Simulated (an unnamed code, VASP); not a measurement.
# Be3BiSb (antiperovskite type (invented)) in two plane-wave programs

One calculation is typed for both programs; each brings its own data sets. How far apart do they land? The cell is generated by rule, not measured, and may not be a known phase. The cell is taken from a series of runs on this material, whose earlier steps may have relaxed, scaled, displaced or heated it; both programs get it as it stands.

Program: the unnamed code. Level of theory: plane waves, with VASP 6.6.1 beside it; PBE. Results are calculated unless marked as measured.

### 1. The starting structure

It takes space group Pm-3m (No. 221, cubic). Conventional cell: a = 4.715 Å, b = 4.715 Å, c = 4.715 Å, α = 90.00°, β = 90.00°, γ = 90.00°. Bi has 12 Be at 3.33 Å nearest. Sb has 6 Be at 2.36 Å nearest. Nearest to Be lie 2 Sb at 2.36 Å. Farther neighbours are not listed.

Coordinates:

```xyz
5
Lattice="4.7148 0.0000 0.0000 0.0000 4.7148 0.0000 0.0000 0.0000 4.7148" Properties=species:S:1:pos:R:3 pbc="T T T"
Bi    0.0000    0.0000    0.0000
Sb    2.3574    2.3574    2.3574
Be    2.3574    2.3574    0.0000
Be    2.3574    0.0000    2.3574
Be    0.0000    2.3574    2.3574
```

### 2. VASP: relaxation of cell and atoms, PBE

The relaxed volume is the usual yardstick between codes: in a stiff, nearly cubic crystal its relative difference is about their pressure difference at one cell divided by the bulk modulus.

Lines of VASP's logs that name or quote its potential files are left out.

Contents of INCAR:

```
PREC = Accurate ; ENCUT = 600
EDIFF = 1E-6 ; ISMEAR = 0
SIGMA = 0.1 ; LREAL = False
LASPH = True ; NELM = 80
ALGO = Normal ; ISIF = 3
LWAVE = False ; LCHARG = False
GGA = PE ; IBRION = 2
NSW = 100 ; EDIFFG = -0.005
```

Contents of POSCAR:

```
Be3BiSb
1.0
    4.7147571482      0.0000000000      0.0000000000
    0.0000000000      4.7147571482      0.0000000000
    0.0000000000      0.0000000000      4.7147571482
Bi Sb Be
1 1 3
Direct
    0.0000000000      0.0000000000      0.0000000000
    0.5000000000      0.5000000000      0.5000000000
    0.5000000000      0.5000000000      0.0000000000
    0.5000000000      0.0000000000      0.5000000000
    0.0000000000      0.5000000000      0.5000000000
```

Contents of KPOINTS:

```
regular mesh
0
Gamma
  8 8 8
```

PAW data sets: Bi_d, Sb and Be (PBE family, release 64).

Command:

```
mpirun -np 1 vasp_std > vasp.out
```

Numbers of over 12 decimals in the logs are rounded to 6 here.

Log:

```text
[banner, memory and clock lines left out]
POSCAR found type information on POSCAR BiSbBe
 POSCAR found :  3 types and       5 ions
 LDA part: xc-table for (Slater+PW92), standard interpolation
 POSCAR, INCAR and KPOINTS ok, starting setup
 FFT: planning ... GRIDC
 FFT: planning ... GRID_SOFT
 FFT: planning ... GRID
 WAVECAR not read
 entering main loop
N       E                     dE             d eps       ncg     rms          rms(c)
DAV:   1     0.185414265217E+03    0.18541E+03   -0.12432E+04  1190   0.155E+03
DAV:   2     0.319010763295E+00   -0.18510E+03   -0.18261E+03  1318   0.355E+02
DAV:   3    -0.136812183900E+02   -0.14000E+02   -0.13653E+02  1615   0.104E+02
DAV:   4    -0.141067451798E+02   -0.42553E+00   -0.41957E+00  1484   0.182E+01
DAV:   5    -0.141192679747E+02   -0.12523E-01   -0.12513E-01  1837   0.324E+00    0.443E+00
DAV:   6    -0.140311935117E+02    0.88074E-01   -0.31263E-01  1449   0.289E+00    0.262E+00
DAV:   7    -0.140279492007E+02    0.32443E-02   -0.62551E-02  1414   0.112E+00    0.133E+00
DAV:   8    -0.140299398019E+02   -0.19906E-02   -0.45132E-03  1604   0.435E-01    0.145E-01
DAV:   9    -0.140297406108E+02    0.19919E-03   -0.81392E-04  1524   0.163E-01    0.329E-02
DAV:  10    -0.140297372109E+02    0.33999E-05   -0.19655E-04  1497   0.613E-02    0.342E-02
DAV:  11    -0.140297333921E+02    0.38188E-05   -0.13388E-05  1565   0.236E-02    0.164E-02
DAV:  12    -0.140297325228E+02    0.86937E-06   -0.32231E-06  1407   0.112E-02
   1 F= -.14029733E+02 E0= -.14018402E+02  d E =-.140297E+02
       N       E                     dE             d eps       ncg     rms          rms(c)
DAV:   1    -0.140356711687E+02   -0.59378E-02   -0.15448E-01  1545   0.515E+00    0.362E-01
DAV:   2    -0.140310370872E+02    0.46341E-02   -0.11210E-02  1457   0.134E+00    0.162E-01
DAV:   3    -0.140301919481E+02    0.84514E-03   -0.28974E-03  1831   0.637E-01    0.212E-02
DAV:   4    -0.140301780163E+02    0.13932E-04   -0.10295E-04  1663   0.993E-02    0.147E-02
DAV:   5    -0.140301760997E+02    0.19166E-05   -0.57457E-06  1374   0.194E-02    0.909E-03
DAV:   6    -0.140301728021E+02    0.32976E-05   -0.69927E-06  1322   0.207E-02    0.191E-03
DAV:   7    -0.140301727691E+02    0.32956E-07   -0.41070E-07   773   0.485E-03
   2 F= -.14030173E+02 E0= -.14018694E+02  d E =-.440246E-03
[... lines that VASP prints between these steps are left out, but for these:]
 reached required accuracy - stopping structural energy minimisation
```

Hardware: 1 MPI rank of an x86-64 processor (model not recorded), shared host.

From OUTCAR (step 2):

```text
 ion  position               nearest neighbor table
   1  0.000  0.000  0.000-
   2  0.500  0.500  0.500-   3 2.36   4 2.36   5 2.36   3 2.36   4 2.36   5 2.36
   3  0.500  0.500  0.000-   2 2.36   2 2.36
   4  0.500  0.000  0.500-   2 2.36   2 2.36
   5  0.000  0.500  0.500-   2 2.36   2 2.36

----------------------------------------------------------------------------------------

  volume of cell :     104.8040

  direct lattice vectors                    reciprocal lattice vectors
     4.714757148  0.000000000  0.000000000     0.212100002  0.000000000  0.000000000
     0.000000000  4.714757148  0.000000000     0.000000000  0.212100002  0.000000000
     0.000000000  0.000000000  4.714757148     0.000000000  0.000000000  0.212100002

 Following reciprocal coordinates:
            Coordinates               Weight
  0.000000  0.000000  0.000000      1.000000
  0.125000  0.000000  0.000000      6.000000
  0.250000  0.000000  0.000000      6.000000
  0.375000  0.000000  0.000000      6.000000
  0.500000  0.000000  0.000000      3.000000
  0.125000  0.125000  0.000000     12.000000
  0.250000  0.125000  0.000000     24.000000
  0.375000  0.125000  0.000000     24.000000
  0.500000  0.125000  0.000000     12.000000
  0.250000  0.250000  0.000000     12.000000
  0.375000  0.250000  0.000000     24.000000
  0.500000  0.250000  0.000000     12.000000
  0.375000  0.375000  0.000000     12.000000
  0.500000  0.375000  0.000000     12.000000
  0.500000  0.500000  0.000000      3.000000
  0.125000  0.125000  0.125000      8.000000
  0.250000  0.125000  0.125000     24.000000
  0.375000  0.125000  0.125000     24.000000
  0.500000  0.125000  0.125000     12.000000
  0.250000  0.250000  0.125000     24.000000
  0.375000  0.250000  0.125000     48.000000
  0.500000  0.250000  0.125000     24.000000
[...]
11       4.1714      2.00000
     12       5.2246      1.97620
     13       5.3782      1.06988
     14       5.4722      0.21428
     15       6.7285      0.00000
     16       6.8330      0.00000
     17       7.7430      0.00000

 k-point    14 :       0.5000    0.3750    0.0000
  band No.  band energies     occupation
      1     -16.7823      2.00000
      2     -16.7804      2.00000
      3     -16.7801      2.00000
      4     -16.7746      2.00000
      5     -16.7694      2.00000
      6      -5.3678      2.00000
      7      -4.6553      2.00000
      8      -0.3268      2.00000
      9      -0.3010      2.00000
     10       1.8270      2.00000
     11       4.7357      2.00000
     12       4.7393      2.00000
     13       5.3259      1.59217
     14       5.8896      0.00000
     15       6.1718      0.00000
     16       6.8810      0.00000
     17       7.2103      0.00000

 k-point    15 :       0.5000    0.5000    0.0000
  band No.  band energies     occupation
      1     -16.7826      2.00000
      2     -16.7803      2.00000
      3     -16.7803      2.00000
      4     -16.7744      2.00000
      5     -16.7688      2.00000
      6      -5.3290      2.00000
      7      -4.5950      2.00000
      8      -0.4952      2.00000
      9      -0.4952      2.00000
     10       1.8839      2.00000
     11       5.2917      1.81042
     12       5.3362      1.50510
     13       5.3479      1.39416
     14       5.3479      1.39416
     15       5.7011      0.00001
     16       6.6706      0.00000
     17       6.6706      0.00000

 k-point    16 :       0.1250    0.1250    0.1250
  band No.  band energies     occupation
      1     -16.7793      2.00000
      2     -16.7792      2.00000
      3     -16.7792      2.00000
      4     -16.7761      2.00000
      5     -16.7761      2.00000
      6      -6.1793      2.00000
      7      -4.1184      2.00000
      8       0.7096      2.00000
      9       0.7096      2.00000
     10       1.3360      2.00000
     11       4.4749      2.00000
     12       4.9391      2.00000
     13       4.9391      2.00000
     14       5.6428      0.00026
     15       5.6428      0.00026
     16       7.7662      0.00000
     17       7.7662      0.00000

 [... further k-points ...]

------------------------ aborting loop because EDIFF is reached ----------------------------------------

  FORCE on cell =-STRESS in cart. coord.  units (eV):
  Direction    XX          YY          ZZ          XY          YZ          ZX
  --------------------------------------------------------------------------------------
  augment   116.12534   116.12534   116.12534     0.00000     0.00000     0.00000
  -------------------------------------------------------------------------------------
  Total       -0.0030401     -0.0030401     -0.0030401      0.0000000     -0.0000000      0.0000000
  in kB       -0.0462327     -0.0462327     -0.0462327      0.0000000     -0.0000000      0.0000000
  external PRESSURE =      -0.0462327 kB  Pullay stress =       0.0000000 kB

 VOLUME and BASIS-vectors are now :
 -----------------------------------------------------------------------------
  energy-cutoff  :      600.00
  volume of cell :      105.35
      direct lattice vectors                 reciprocal lattice vectors
     4.722975026  0.000000000  0.000000000     0.211730952 -0.000000000  0.000000000
     0.000000000  4.722975026  0.000000000    -0.000000000  0.211730952 -0.000000000
    -0.000000000  0.000000000  4.722975026     0.000000000 -0.000000000  0.211730952

 POSITION                                       TOTAL-FORCE (eV/Angst)
 -----------------------------------------------------------------------------------
      0.00000      0.00000      0.00000        -0.000000     -0.000000      0.000000
      2.36149      2.36149      2.36149         0.000000      0.000000      0.000000
      2.36149      2.36149      0.00000        -0.000000      0.000000      0.000000
      2.36149      0.00000      2.36149        -0.000000      0.000000      0.000000
      0.00000      2.36149      2.36149         0.000000      0.000000      0.000000
 -----------------------------------------------------------------------------------
    total drift:                               -0.000000      0.000000      0.000000

  FREE ENERGIE OF THE ION-ELECTRON SYSTEM (eV)
  ---------------------------------------------------
  free  energy   TOTEN  =       -14.0301727691 eV

  energy  without entropy=      -14.0072161550  energy(sigma->0) =      -14.01869446

 reached required accuracy - stopping structural energy minimisation

[... 8 further parts left out ...]
```

CONTCAR:

```
Be3BiSb
   1.00000000000000
     4.7229750263328905    0.0000000000000000    0.0000000000000000
     0.0000000000000000    4.7229750263328905    0.0000000000000000
    -0.0000000000000000    0.0000000000000000    4.7229750263328905
  Bi              Sb              Be
     1     1     3
Direct
     0.0000000000000000    0.0000000000000000    0.0000000000000000
     0.5000000000000000    0.5000000000000000    0.5000000000000000
     0.5000000000000000    0.5000000000000000    0.0000000000000000
     0.5000000000000000    0.0000000000000000    0.5000000000000000
     0.0000000000000000    0.5000000000000000    0.5000000000000000
```

(Continued in part 2 of 2.)

[Lines on the potential files, build, host, timing and source positions are cut from VASP's logs without a mark.]

[Logs are printed without paths, hosts, clocks, repeated set-up lines and the standing remarks that a program may print on its own settings, such as how far it seeks lower states.]

[Hosts, paths, dates, database ids (printed as entryN), source tags and the programs' standing remarks are cut or masked in the printed files.]

[VASP runs that did not converge can be left out without a line of their own.]
